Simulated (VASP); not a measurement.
These are PBE GGA, VASP's PBE PAW potentials (set 64) (plane waves; VASP) values and carry that method's errors.

The input files of a VASP run:

File KPOINTS:
```
Regular mesh
0
Gamma
1 1 1
0 0 0
```

### POSCAR
```
Mg32NO31
1
    8.4869590160     0.0000000000     0.0000000000
    0.0000000000     8.4869590160    -0.0000000000
   -0.0000000000    -0.0000000000     8.4869590160
Mg O N
32 31 1
Direct
  0.5000000000   0.0000000000   0.0000000000
  0.7500000000   0.2500000000   0.0000000000
  0.7500000000   0.0000000000   0.2500000000
  0.0000000000   0.0000000000   0.0000000000
  0.2500000000   0.2500000000   0.0000000000
  0.4988390000   0.4982770000   0.0037310000
  0.7500000000   0.7500000000   0.0000000000
  0.2500000000   0.0000000000   0.2500000000
  0.4941620000   0.2546850000   0.2482680000
  0.7493760000   0.5048510000   0.2516900000
  0.5000000000   0.0000000000   0.5000000000
  0.7500000000   0.2500000000   0.5000000000
  0.7500000000   0.0000000000   0.7500000000
  0.0000000000   0.5000000000   0.0000000000
  0.2500000000   0.7500000000   0.0000000000
  0.0000000000   0.2500000000   0.2500000000
  0.2443820000   0.5055230000   0.2553200000
  0.5036170000   0.7486570000   0.2525100000
  0.0000000000   0.0000000000   0.5000000000
  0.2500000000   0.2500000000   0.5000000000
  0.4950730000   0.5010400000   0.5026960000
  0.7500000000   0.7500000000   0.5000000000
  0.2500000000   0.0000000000   0.7500000000
  0.5000000000   0.2500000000   0.7500000000
  0.7500000000   0.5000000000   0.7500000000
  0.0000000000   0.7500000000   0.2500000000
  0.0000000000   0.5000000000   0.5000000000
  0.2500000000   0.7500000000   0.5000000000
  0.0000000000   0.2500000000   0.7500000000
  0.2500000000   0.5000000000   0.7500000000
  0.5000000000   0.7500000000   0.7500000000
  0.0000000000   0.7500000000   0.7500000000
  0.7480000000   0.2447740000   0.2486490000
  0.0000000000   0.5000000000   0.2500000000
  0.0000000000   0.2500000000   0.5000000000
  0.2554040000   0.2487850000   0.2503520000
  0.7475970000   0.7505300000   0.2555000000
  0.0000000000   0.0000000000   0.2500000000
  0.4976840000   0.2457110000   0.5056430000
  0.7550720000   0.4988180000   0.4996250000
  0.0000000000   0.7500000000   0.5000000000
  0.7500000000   0.2500000000   0.7500000000
  0.0000000000   0.5000000000   0.7500000000
  0.0000000000   0.2500000000   0.0000000000
  0.2535760000   0.7534970000   0.2458100000
  0.5000000000   0.0000000000   0.2500000000
  0.2468240000   0.5034900000   0.4979880000
  0.5044750000   0.7523940000   0.4961360000
  0.7500000000   0.0000000000   0.5000000000
  0.2500000000   0.2500000000   0.7500000000
  0.5000000000   0.5000000000   0.7500000000
  0.7500000000   0.7500000000   0.7500000000
  0.0000000000   0.0000000000   0.7500000000
  0.5043980000   0.2474750000   0.9972650000
  0.7449030000   0.5031700000   0.9992340000
  0.0000000000   0.7500000000   0.0000000000
  0.2500000000   0.0000000000   0.5000000000
  0.2500000000   0.7500000000   0.7500000000
  0.5000000000   0.0000000000   0.7500000000
  0.2519200000   0.5025390000   0.9989070000
  0.5001940000   0.7514200000   0.9966850000
  0.7500000000   0.0000000000   0.0000000000
  0.2500000000   0.0000000000   0.0000000000
  0.5024760000   0.5053850000   0.2512110000
```

INCAR:
```
SYSTEM = Mg32NO31
PREC = Normal
ENCUT = 400
EDIFF = 1E-5
NELM = 100
ALGO = Fast
LREAL = Auto
LASPH = .TRUE.
ISMEAR = 0
SIGMA = 0.05
GGA = PE
LWAVE = .FALSE.
LCHARG = .FALSE.
NELMIN = 4
ISYM = 0
NELECT = 257.0
ISPIN = 2
NUPDOWN = 1
MAGMOM = 64*0.0156
LORBIT = 10
IBRION = 2
ISIF = 2
NSW = 60
EDIFFG = -0.03
```

POTCAR, in this order: Mg O N (PBE.64 set). Program: vasp_gam.

The resulting files:

### OSZICAR
```
       N       E                     dE             d eps       ncg     rms          rms(c)
DAV:   1     0.228947442023E+04    0.22895E+04   -0.12317E+05   660   0.125E+03
DAV:   2    -0.148417512134E+03   -0.24379E+04   -0.23376E+04   928   0.324E+02
DAV:   3    -0.414080059387E+03   -0.26566E+03   -0.26392E+03   759   0.115E+02
DAV:   4    -0.419209085842E+03   -0.51290E+01   -0.51192E+01   744   0.174E+01
DAV:   5    -0.419262249254E+03   -0.53163E-01   -0.53153E-01   720   0.180E+00    0.408E+01
RMM:   6    -0.365912461821E+03    0.53350E+02   -0.24011E+02   644   0.319E+01    0.121E+01
RMM:   7    -0.366650402373E+03   -0.73794E+00   -0.16139E+01   644   0.739E+00    0.828E+00
RMM:   8    -0.366311180121E+03    0.33922E+00   -0.17129E+00   644   0.407E+00    0.101E+00
RMM:   9    -0.366331430511E+03   -0.20250E-01   -0.29919E-01   645   0.114E+00    0.618E-01
RMM:  10    -0.366336993263E+03   -0.55628E-02   -0.71995E-02   650   0.507E-01    0.391E-01
RMM:  11    -0.366340382799E+03   -0.33895E-02   -0.18614E-02   644   0.259E-01    0.206E-01
RMM:  12    -0.366340847632E+03   -0.46483E-03   -0.24293E-03   644   0.117E-01    0.112E-01
RMM:  13    -0.366340608213E+03    0.23942E-03   -0.10670E-03   644   0.535E-02    0.277E-02
RMM:  14    -0.366340631466E+03   -0.23254E-04   -0.33492E-04   572   0.261E-02    0.137E-02
RMM:  15    -0.366340630394E+03    0.10725E-05   -0.39210E-05   443   0.977E-03
   1 F= -.36634063E+03 E0= -.36634063E+03  d E =-.366341E+03  mag=     1.0000
       N       E                     dE             d eps       ncg     rms          rms(c)
DAV:   1    -0.366762985158E+03   -0.42235E+00   -0.16684E+02   660   0.363E+01    0.176E+00
RMM:   2    -0.366974844121E+03   -0.21186E+00   -0.33000E+00   644   0.489E+00    0.935E-01
RMM:   3    -0.366932572090E+03    0.42272E-01   -0.19496E-01   645   0.128E+00    0.690E-01
RMM:   4    -0.366899823012E+03    0.32749E-01   -0.18950E-01   645   0.850E-01    0.271E-01
RMM:   5    -0.366898695823E+03    0.11272E-02   -0.14730E-02   644   0.276E-01    0.134E-01
RMM:   6    -0.366898729241E+03   -0.33417E-04   -0.83190E-03   644   0.178E-01    0.124E-01
RMM:   7    -0.366898522188E+03    0.20705E-03   -0.84867E-04   644   0.651E-02    0.702E-02
RMM:   8    -0.366898559676E+03   -0.37488E-04   -0.16908E-03   644   0.899E-02    0.587E-02
RMM:   9    -0.366898485323E+03    0.74353E-04   -0.15636E-04   630   0.294E-02    0.279E-02
RMM:  10    -0.366898487906E+03   -0.25831E-05   -0.28501E-04   639   0.350E-02    0.199E-02
RMM:  11    -0.366898477724E+03    0.10183E-04   -0.35330E-05   492   0.137E-02    0.399E-03
RMM:  12    -0.366898478041E+03   -0.31722E-06   -0.10957E-05   387   0.740E-03
   2 F= -.36689848E+03 E0= -.36689848E+03  d E =-.557848E+00  mag=     1.0000
       N       E                     dE             d eps       ncg     rms          rms(c)
DAV:   1    -0.366899933134E+03   -0.14554E-02   -0.49462E-01   784   0.201E+00    0.919E-02
RMM:   2    -0.366900547021E+03   -0.61389E-03   -0.96007E-03   644   0.262E-01    0.486E-02
RMM:   3    -0.366900417950E+03    0.12907E-03   -0.58694E-04   645   0.687E-02    0.339E-02
RMM:   4    -0.366900331991E+03    0.85959E-04   -0.43817E-04   640   0.409E-02    0.104E-02
RMM:   5    -0.366900331791E+03    0.19981E-06   -0.42519E-05   494   0.142E-02
   3 F= -.36690033E+03 E0= -.36690033E+03  d E =-.559701E+00  mag=     1.0000
       N       E                     dE             d eps       ncg     rms          rms(c)
DAV:   1    -0.366926093014E+03   -0.25761E-01   -0.91451E+00   744   0.866E+00    0.433E-01
RMM:   2    -0.366942364848E+03   -0.16272E-01   -0.19048E-01   644   0.117E+00    0.199E-01
RMM:   3    -0.366941727502E+03    0.63735E-03   -0.10347E-02   645   0.293E-01    0.140E-01
RMM:   4    -0.366940988806E+03    0.73870E-03   -0.39581E-03   645   0.145E-01    0.321E-02
RMM:   5    -0.366941002082E+03   -0.13276E-04   -0.34287E-04   638   0.452E-02    0.172E-02
RMM:   6    -0.366941011513E+03   -0.94315E-05   -0.12142E-04   601   0.223E-02    0.115E-02
RMM:   7    -0.366941010266E+03    0.12472E-05   -0.22305E-05   438   0.946E-03
   4 F= -.36694101E+03 E0= -.36694101E+03  d E =-.406785E-01  mag=     1.0000
       N       E                     dE             d eps       ncg     rms          rms(c)
DAV:   1    -0.366941669844E+03   -0.65833E-03   -0.61580E+00   744   0.706E+00    0.354E-01
RMM:   2    -0.366952418406E+03   -0.10749E-01   -0.12653E-01   644   0.950E-01    0.162E-01
RMM:   3    -0.366951967766E+03    0.45064E-03   -0.68193E-03   645   0.238E-01    0.114E-01
RMM:   4    -0.366951475374E+03    0.49239E-03   -0.26396E-03   645   0.118E-01    0.263E-02
RMM:   5    -0.366951484206E+03   -0.88318E-05   -0.22309E-04   636   0.366E-02    0.146E-02
RMM:   6    -0.366951491072E+03   -0.68661E-05   -0.88106E-05   579   0.188E-02
   5 F= -.36695149E+03 E0= -.36695149E+03  d E =-.511593E-01  mag=     1.0000
       N       E                     dE             d eps       ncg     rms          rms(c)
DAV:   1    -0.366954854128E+03   -0.33699E-02   -0.17450E+00   727   0.377E+00    0.191E-01
RMM:   2    -0.366957733442E+03   -0.28793E-02   -0.35534E-02   644   0.510E-01    0.924E-02
RMM:   3    -0.366957567792E+03    0.16565E-03   -0.19491E-03   645   0.127E-01    0.656E-02
RMM:   4    -0.366957401601E+03    0.16619E-03   -0.93707E-04   645   0.692E-02    0.184E-02
RMM:   5    -0.366957398814E+03    0.27868E-05   -0.70465E-05   566   0.204E-02
   6 F= -.36695740E+03 E0= -.36695740E+03  d E =-.590774E-02  mag=     1.0000
       N       E                     dE             d eps       ncg     rms          rms(c)
DAV:   1    -0.366957456582E+03   -0.54981E-04   -0.21206E-01   760   0.132E+00    0.657E-02
RMM:   2    -0.366957824432E+03   -0.36785E-03   -0.44137E-03   644   0.179E-01    0.340E-02
RMM:   3    -0.366957805410E+03    0.19022E-04   -0.24259E-04   645   0.446E-02    0.243E-02
RMM:   4    -0.366957784635E+03    0.20775E-04   -0.12097E-04   609   0.251E-02    0.717E-03
RMM:   5    -0.366957783942E+03    0.69350E-06   -0.99389E-06   390   0.745E-03
   7 F= -.36695778E+03 E0= -.36695778E+03  d E =-.629287E-02  mag=     1.0000
       N       E                     dE             d eps       ncg     rms          rms(c)
DAV:   1    -0.366958448715E+03   -0.66408E-03   -0.51626E-01   744   0.208E+00    0.105E-01
RMM:   2    -0.366959356036E+03   -0.90732E-03   -0.10692E-02   644   0.283E-01    0.475E-02
RMM:   3    -0.366959316463E+03    0.39573E-04   -0.56694E-04   645   0.701E-02    0.338E-02
RMM:   4    -0.366959270418E+03    0.46046E-04   -0.24320E-04   645   0.363E-02    0.920E-03
RMM:   5    -0.366959270211E+03    0.20699E-06   -0.20399E-05   414   0.109E-02
   8 F= -.36695927E+03 E0= -.36695927E+03  d E =-.148627E-02  mag=     1.0000
```

File OUTCAR:
```
------------------------ aborting loop because EDIFF is reached ----------------------------------------
  FORCE on cell =-STRESS in cart. coord.  units (eV):
  Direction    XX          YY          ZZ          XY          YZ          ZX
  --------------------------------------------------------------------------------------
  Total       10.3690203     10.3837816     10.3927869      0.0041146      0.0016010     -0.0012582
  in kB       27.1764040     27.2150924     27.2386945      0.0107842      0.0041962     -0.0032977
  external PRESSURE =      27.2100636 kB  Pullay stress =       0.0000000 kB
  volume of cell :      611.30
      direct lattice vectors                 reciprocal lattice vectors
     8.486959016  0.000000000  0.000000000     0.117827834  0.000000000  0.000000000
     0.000000000  8.486959016  0.000000000     0.000000000  0.117827834  0.000000000
     0.000000000  0.000000000  8.486959016     0.000000000  0.000000000  0.117827834
  FREE ENERGIE OF THE ION-ELECTRON SYSTEM (eV)
  ---------------------------------------------------
  free  energy   TOTEN  =      -366.9592702108 eV

  energy  without entropy=     -366.9592702108  energy(sigma->0) =     -366.95927021

 total charge

# of ion       s       p       d       tot
------------------------------------------
    1        0.154   0.178   0.078   0.410
    2        0.153   0.174   0.076   0.403
    3        0.154   0.178   0.078   0.410
    4        0.154   0.176   0.077   0.407
    5        0.153   0.174   0.075   0.403
    6        0.159   0.181   0.075   0.415
    7        0.153   0.174   0.075   0.403
    8        0.154   0.178   0.078   0.410
    9        0.159   0.180   0.075   0.415
   10        0.159   0.181   0.075   0.415
   11        0.154   0.178   0.078   0.410
   12        0.153   0.174   0.075   0.403
   13        0.154   0.176   0.077   0.407
   14        0.154   0.178   0.078   0.410
   15        0.153   0.174   0.076   0.403
   16        0.154   0.178   0.078   0.410
   17        0.159   0.180   0.075   0.415
   18        0.159   0.180   0.075   0.415
   19        0.154   0.176   0.076   0.406
   20        0.153   0.174   0.076   0.403
   21        0.159   0.181   0.075   0.415
   22        0.153   0.174   0.075   0.403
   23        0.154   0.176   0.077   0.407
   24        0.154   0.178   0.078   0.410
   25        0.154   0.178   0.078   0.410
   26        0.154   0.178   0.078   0.410
   27        0.154   0.178   0.078   0.410
   28        0.153   0.174   0.075   0.403
   29        0.154   0.176   0.077   0.406
   30        0.154   0.178   0.078   0.410
   31        0.154   0.178   0.078   0.410
   32        0.154   0.176   0.077   0.407
   33        1.574   3.566   0.000   5.141
   34        1.574   3.556   0.000   5.130
   35        1.574   3.566   0.000   5.140
   36        1.574   3.566   0.000   5.141
   37        1.574   3.566   0.000   5.140
   38        1.573   3.568   0.000   5.141
   39        1.574   3.566   0.000   5.141
   40        1.574   3.566   0.000   5.141
   41        1.574   3.566   0.000   5.140
   42        1.574   3.566   0.000   5.140
   43        1.573   3.568   0.000   5.141
   44        1.574   3.566   0.000   5.140
   45        1.574   3.566   0.000   5.141
   46        1.574   3.556   0.000   5.130
   47        1.574   3.566   0.000   5.141
   48        1.574   3.567   0.000   5.141
   49        1.574   3.566   0.000   5.140
   50        1.574   3.566   0.000   5.140
   51        1.574   3.556   0.000   5.130
   52        1.574   3.566   0.000   5.140
   53        1.574   3.564   0.000   5.139
   54        1.574   3.566   0.000   5.140
   55        1.574   3.566   0.000   5.141
   56        1.574   3.566   0.000   5.140
   57        1.574   3.566   0.000   5.140
   58        1.574   3.566   0.000   5.140
   59        1.573   3.568   0.000   5.142
   60        1.574   3.566   0.000   5.141
   61        1.574   3.566   0.000   5.141
   62        1.574   3.566   0.000   5.140
   63        1.574   3.566   0.000   5.140
   64        1.234   2.534   0.000   3.768
--------------------------------------------------
tot         54.986 118.723   2.450 176.159

 magnetization (x)

# of ion       s       p       d       tot
------------------------------------------
    1        0.007   0.000   0.000   0.008
    2        0.008   0.000   0.000   0.009
    3        0.007   0.000   0.000   0.008
    4        0.008   0.000   0.000   0.008
    5        0.008   0.000   0.000   0.009
    6        0.006   0.000   0.000   0.007
    7        0.008   0.000   0.000   0.009
    8        0.007   0.000   0.000   0.008
    9        0.006   0.000   0.000   0.007
   10        0.006   0.000   0.000   0.007
   11        0.007   0.000   0.000   0.008
   12        0.008   0.000   0.000   0.009
   13        0.008   0.000   0.000   0.008
   14        0.007   0.000   0.000   0.008
   15        0.008   0.000   0.000   0.009
   16        0.007   0.000   0.000   0.008
   17        0.006   0.000   0.000   0.007
...
```
(Selected blocks of OUTCAR.)

**CONTCAR**
```
Mg32NO31
   1.00000000000000
     8.4869590160000001    0.0000000000000000    0.0000000000000000
     0.0000000000000000    8.4869590160000001    0.0000000000000000
     0.0000000000000000    0.0000000000000000    8.4869590160000001
  Mg              O               N
    32    31     1
Direct
     0.5001419434135757    0.0002917343432911    0.0001982280687715
     0.7495365139167799    0.2506762099630960    0.0006212519747586
     0.7497204158769611    0.0004075884018047    0.2500534665071331
     0.0000204123657965    0.0002107314141972    0.0003055716828347
     0.2502929431615853    0.2508809313745503    0.0004491991898323
     0.4999560819358224    0.5005568021757693    0.0061670374087774
     0.7496954748894242    0.7497664240435329    0.0003997787580897
     0.2504062298695306    0.0005178421580447    0.2498160292422653
     0.4998426906012043    0.2562629416132897    0.2503155545347784
     0.7439375322728855    0.5002984140800674    0.2504008069026224
     0.5000378789211237    0.0003206365613195    0.4999478348403493
     0.7495420805784591    0.2505904122435370    0.4997500850780917
     0.7498082080794676    0.0001685128339465    0.7501047553287613
     0.9998268351176196    0.5003338166538258    0.0005544979848842
     0.2505405915465635    0.7500589638568483    0.0002795907686871
     0.9999484713277879    0.2507020103570793    0.2499748954991984
     0.2556634533612861    0.5006836777320256    0.2500912396839962
     0.5001029819234549    0.7448180657756045    0.2503179690210791
     0.0000462579909279    0.0002671559232880    0.4996525103987094
     0.2502097223202375    0.2507140967615419    0.4996985144045529
     0.4997543112026649    0.5004322709232853    0.4945239150873920
     0.7498597684515373    0.7498236410624576    0.4998415743273421
     0.2503914847868938    0.0003214361398530    0.7500503063252419
     0.4998470761979578    0.2505510285652315    0.7501953913005154
     0.7495522412145306    0.4999616339380193    0.7502096052694317
     0.9999897947076146    0.7502317043703698    0.2499409285744274
     0.9999211832888736    0.5002100907438672    0.4997986596369411
     0.2503434519184144    0.7502221095407355    0.4996787273686100
     0.9999554155533790    0.2505051275898842    0.7501555499274767
     0.2501556791657793    0.5003326483934516    0.7501386902037864
     0.5001245570724103    0.7498947220518055    0.7500139975097241
     0.0001066990171333    0.7497466910907347    0.7500963968399068
     0.7536174042705395    0.2466869345287359    0.2501662143707064
     0.9998569889384772    0.5004700014015457    0.2501794569331526
     0.0000182005172029    0.2494643784555856    0.5006663834090664
     0.2461019557583085    0.2466827021161873    0.2500621876453081
     0.7537836608065778    0.7541429119647036    0.2501778983513723
     0.9999975061793143    0.0004856694836575    0.2498935419032551
     0.4997386230512625    0.2465039265237558    0.5038918891363227
     0.7536735658016338    0.5001327887720336    0.5040856559362001
     0.9999817554975498    0.7510012077222892    0.5007726609926533
     0.7506361629628495    0.2493838907291287    0.7501913914592809
     0.9998705221690840    0.5001529804144380    0.7502333230657789
     0.9998401228973305    0.2495109496348968    0.9994864686986212
     0.2461616786721497    0.7543707586611264    0.2500359876640047
     0.5000544048743870    0.0004057704578718    0.2500957916610074
     0.2459981365998304    0.5004257733711722    0.5040765468212913
     0.5000461990371824    0.7541761533044653    0.5040585645308782
     0.7506623680138860    0.0003801892037537    0.5007758636140960
     0.2491741251498862    0.2495130719291029    0.7500694665958942
     0.4998593754133729    0.5002131542243117    0.7500075721510818
     0.7508772788283931    0.7507733223766500    0.7500048680173812
     0.0000611254541370    0.0001400935498749    0.7500692383852938
     0.4998700728890844    0.2467254341929728    0.9964103420909458
     0.7534951335862832    0.5001895557642333    0.9963838032226162
     0.0001227868011713    0.7509642796145157    0.9992411374234632
     0.2494171939215523    0.0003893542695173    0.5007374743046263
     0.2493025478616101    0.7510426286370839    0.7501562572503611
     0.5001326857598050    0.0003015095606481    0.7501249563170050
     0.2462279185418891    0.5004744943080028    0.9962931006308732
     0.5001072228485005    0.7539206575221548    0.9962124484958220
     0.7507064890156748    0.0002579023799714    0.9993088821966996
     0.2494174568805802    0.0003369928980907    0.9992189920639634
     0.4998829489528017    0.5006414893511723    0.2503890750120111
```

At this cut-off the stress carries a Pulay error, which pulls relaxed volumes low. The cell is charged, with a uniform compensating background. The supercell is sampled at Γ alone, which is coarse: total energies, pressure and levels can be off, energies of defects by several tenths of an eV.

The cell is a supercell with a defect, built from MgO (rock salt): N_O, charge -2. Nitrogen binds only one of the two added electrons. The other, unpaired one is spread over the whole cell in a conduction-band state, as the small, even site moments show, so this is in effect N_O at charge -1 plus a conduction electron, not a localised -2 defect.
